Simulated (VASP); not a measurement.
These are PBE GGA with D3 dispersion (zero damping), VASP's PBE PAW potentials (set 64) (plane waves; VASP) values and carry that method's errors.

VASP ran on this input.

**KPOINTS**
```
k-points along high-symmetry lines
10
Line-mode
Reciprocal
  0.000000   0.000000   0.000000 ! GAMMA
  0.500000  -0.000000   0.000000 ! M

  0.500000  -0.000000   0.000000 ! M
  0.333333   0.333333   0.000000 ! K

  0.333333   0.333333   0.000000 ! K
  0.000000   0.000000   0.000000 ! GAMMA

  0.000000   0.000000   0.000000 ! GAMMA
  0.000000   0.000000   0.500000 ! A

  0.000000   0.000000   0.500000 ! A
  0.500000  -0.000000   0.500000 ! L

  0.500000  -0.000000   0.500000 ! L
  0.333333   0.333333   0.500000 ! H

  0.333333   0.333333   0.500000 ! H
  0.000000   0.000000   0.500000 ! A

  0.500000  -0.000000   0.500000 ! L
  0.500000  -0.000000   0.000000 ! M

  0.333333   0.333333   0.500000 ! H
  0.333333   0.333333   0.000000 ! K
```

### POSCAR
```
CdI2
1.0
  2.1361340888  -3.6998930680   0.0000000000
  2.1361340888   3.6998930680   0.0000000000
  0.0000000000   0.0000000000   6.9372164901
Cd I
1 2
Cartesian
  4.2722681776   0.0000000000   0.0000000000
  2.1361340888   1.2333001559   1.7336339985
  2.1361340888  -1.2333001559   5.2035824916
```

INCAR:
```
SYSTEM = CdI2
PREC = Accurate; ENCUT = 520; LREAL = F
LASPH = T; ICHARG = 11
EDIFF = 1E-7; NELM = 100; ALGO = Normal
LMAXMIX = 4
ISMEAR = 0; SIGMA = 0.05
GGA = PE; IVDW = 11
LWAVE = F; LCHARG = F; LORBIT = 11
```

POTCAR, in this order: Cd I (PBE.64 set). Program: vasp_std. Read from the step before: CHGCAR.

The resulting files:

File OUTCAR:
```
 ion  position               nearest neighbor table
   1  0.000  0.000  0.000-   2 3.01   3 3.01   3 3.01   2 3.01   3 3.01   2 3.01
   2  0.333  0.667  0.250-   1 3.01   1 3.01   1 3.01
   3  0.667  0.333  0.750-   1 3.01   1 3.01   1 3.01
  LATTYP: Found a hexagonal cell.
 ALAT       =     4.2722684326
 C/A-ratio  =     1.6237782339
 Subroutine PRICEL returns:
 Original cell was already a primitive cell.
 Subroutine GETGRP returns: Found 12 space group operations
The static configuration has the point symmetry D_3d.
The dynamic configuration has the point symmetry D_3d.
 Subroutine INISYM returns: Found 12 space group operations
   k-points           NKPTS =     90   k-points in BZ     NKDIM =     90   number of bands    NBANDS=     17
   number of dos      NEDOS =    301   number of ions     NIONS =      3
   total plane-waves  NPLWV =  55296
   dimension x,y,z NGX =    32 NGY =   32 NGZ =   54
   dimension x,y,z NGXF=    64 NGYF=   64 NGZF=  108
   ions per type =               1   2
   PREC   = accura    normal or accurate (medium, high low for compatibility)
   ISTART =      0    job   : 0-new  1-cont  2-samecut
   ICHARG =     11    charge: 1-file 2-atom 10-const
   ISPIN  =      1    spin polarized calculation?
   LNONCOLLINEAR =      F non collinear calculations
   LSORBIT =      F    spin-orbit coupling
   INIWAV =      1    electr: 0-lowe 1-rand  2-diag
   ENCUT  =  520.0 eV  38.22 Ry    6.18 a.u.   7.94  7.94 12.90*2*pi/ulx,y,z
   NELM   =    100;   NELMIN=  2; NELMDL= -5     # of ELM steps
   EDIFF  = 0.1E-06   stopping-criterion for ELM
   LREAL  =      F    real-space projection
   NLSPLINE    = F    spline interpolate recip. space projectors
   LMAXMIX     =    4 max onsite mixed and CHGCAR
   VOSKOWN=      0    Vosko Wilk Nusair interpolation
   EDIFFG = 0.1E-05   stopping-criterion for IOM
   NSW    =      0    number of steps for IOM
   NBLOCK =      1;   KBLOCK =      1    inner block; outer block
   IBRION =     -1    ionic relax: 0-MD 1-quasi-New 2-CG
   NFREE  =      0    steps in history (QN), initial steepest desc. (CG)
   ISIF   =      2    stress and relaxation
   ISYM   =      2    0-nonsym 1-usesym 2-fastsym
   TEIN   =    0.0    initial temperature
   TEBEG  =    0.0;   TEEND  =   0.0 temperature during run
   SMASS  =  -3.00    Nose mass-parameter (am)
   PSTRESS=    0.0 pullay stress
   NELECT =      26.0000    total number of electrons
   EFERMI =   0.00;   METHOD = LEGACY
   ISMEAR =     0;   SIGMA  =   0.05  broadening in eV -4-tet -1-fermi 0-gaus
   IALGO  =     38    algorithm
   LDIAG  =      T    sub-space diagonalisation (order eigenvalues)
   IMIX   =      4    mixing-type and parameters
     AMIX     =   0.40;   BMIX     =  1.00
     AMIX_MAG =   1.60;   BMIX_MAG =  1.00
     AMIN     =   0.10
   GGA     = PE    functional components
   VOSKOWN =     0    Vosko Wilk Nusair interpolation
   LHFCALC =     F    Hartree Fock is set to
   LHFONE  =     F    Hartree Fock one center treatment
   AEXX    =    0.0000 exact exchange contribution
   IVDW    =    11    specifies the selected vdW correction
   LEPSILON=     F    determine dielectric tensor
   LRPA    =     F    only Hartree local field effects (RPA)
  energy-cutoff  :      520.00
  volume of cell :      109.66
      direct lattice vectors                 reciprocal lattice vectors
     2.136134089 -3.699893068  0.000000000     0.234067703 -0.135139041  0.000000000
     2.136134089  3.699893068  0.000000000     0.234067703  0.135139041  0.000000000
     0.000000000  0.000000000  6.937216490     0.000000000  0.000000000  0.144150035
 k-point     1 :   0.0000 0.0000 0.0000  plane waves:    2899
 k-point     2 :   0.0556 0.0000 0.0000  plane waves:    2923
 k-point     3 :   0.1111 0.0000 0.0000  plane waves:    2917
 k-point     4 :   0.1667 0.0000 0.0000  plane waves:    2936
 k-point     5 :   0.2222 0.0000 0.0000  plane waves:    2948
 k-point     6 :   0.2778 0.0000 0.0000  plane waves:    2954
 k-point     7 :   0.3333 0.0000 0.0000  plane waves:    2942
 k-point     8 :   0.3889 0.0000 0.0000  plane waves:    2956
...
```

### OSZICAR
```
       N       E                     dE             d eps       ncg     rms          rms(c)
DAV:   1     0.162837804120E+03    0.16284E+03   -0.11796E+04  3060   0.131E+03
DAV:   2     0.390168512634E+01   -0.15894E+03   -0.15612E+03  3819   0.280E+02
DAV:   3    -0.482609868840E+01   -0.87278E+01   -0.87131E+01  3535   0.669E+01
DAV:   4    -0.495852296957E+01   -0.13242E+00   -0.13241E+00  4552   0.766E+00
DAV:   5    -0.495926028279E+01   -0.73731E-03   -0.73730E-03  3854   0.537E-01
DAV:   6    -0.495928188096E+01   -0.21598E-04   -0.21598E-04  4656   0.623E-02
DAV:   7    -0.495928212102E+01   -0.24006E-06   -0.24002E-06  3893   0.436E-03
DAV:   8    -0.495928213247E+01   -0.11450E-07   -0.11380E-07  3245   0.561E-04
   1 F= -.56614409E+01 E0= -.56614409E+01  d E =-.994135E-11
```

File OUTCAR:
```
 val. band max:        1.7850272467   @ k =   0.0000   0.0000   0.5000

 cond. band min:       4.1238942401   @ k =   0.5000   0.0000   0.4444



 k-point     1 :       0.0000    0.0000    0.0000
  band No.  band energies     occupation
      1     -10.2158      2.00000
      2      -9.5613      2.00000
      3      -5.7529      2.00000
      4      -5.7529      2.00000
      5      -5.6442      2.00000
      6      -5.5700      2.00000
      7      -5.5700      2.00000
      8      -1.8602      2.00000
      9       1.5146      2.00000
     10       1.5146      2.00000
     11       1.6460      2.00000
     12       1.6460      2.00000
     13       1.6482      2.00000
     14       4.1863      0.00000
     15       6.2843      0.00000
     16       8.1315      0.00000
     17       8.1315      0.00000

 k-point     2 :       0.0556    0.0000    0.0000
  band No.  band energies     occupation
      1     -10.2011      2.00000
      2      -9.5589      2.00000
      3      -5.7505      2.00000
      4      -5.7458      2.00000
      5      -5.6413      2.00000
      6      -5.5708      2.00000
      7      -5.5697      2.00000
      8      -1.8449      2.00000
      9       1.3023      2.00000
     10       1.4250      2.00000
     11       1.5465      2.00000
     12       1.6962      2.00000
     13       1.6966      2.00000
     14       4.3323      0.00000
     15       6.4138      0.00000
     16       7.9618      0.00000
     17       8.1746      0.00000

 k-point     3 :       0.1111    0.0000    0.0000
  band No.  band energies     occupation
      1     -10.1581      2.00000
      2      -9.5522      2.00000
      3      -5.7441      2.00000
      4      -5.7254      2.00000
      5      -5.6326      2.00000
      6      -5.5728      2.00000
      7      -5.5685      2.00000
      8      -1.8013      2.00000
      9       0.8752      2.00000
     10       1.2635      2.00000
     11       1.3101      2.00000
     12       1.6978      2.00000
...
```

The density is held fixed in this step, so its total energy and stress have no physical meaning. Unless said otherwise, spin-orbit coupling is left out, though it shifts the bands of the heavy elements here.

The compound is CdI2 in the 1T layered structure. It was relaxed first.
